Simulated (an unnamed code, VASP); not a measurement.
**YbS in VASP and in the unnamed code**

```
Yb S
1.0
     4.64635    0.00000    0.00000
    -2.32318    4.02386    0.00000
     0.00000    0.00000    5.45452
Yb S
2 2
Direct
  0.66667 0.33333 0.06260
  0.33333 0.66667 0.56260
  0.66667 0.33333 0.56260
  0.33333 0.66667 0.06260
```

Alike in both runs: task single point; functional PBEsol; k mesh 8 × 8 × 6; occupations gaussian, width 0.05 eV; no spin polarisation.

|  | VASP | unnamed code |
| --- | --- | --- |
| version | VASP 6.6.1 | unnamed code |
| potentials or method | VASP PAW PBE potentials, release 64 (Yb, S) | scalar-relativistic, plane waves, PAW |
| plane-wave cutoff (eV) | 520 | 420 |
| valence electrons in the cell | 60 | 60 |

```tsv
	VASP	unnamed code	unnamed code less VASP
gap on the k mesh at the Fermi level (eV)	none	none	-
pressure (GPa)	0.2	0.0	-0.15
```

VASP's potentials were made for PBE, not for PBEsol. A gap of «none» marks a metal or a gap that the smearing closes.

Neither program's run includes spin-orbit coupling.
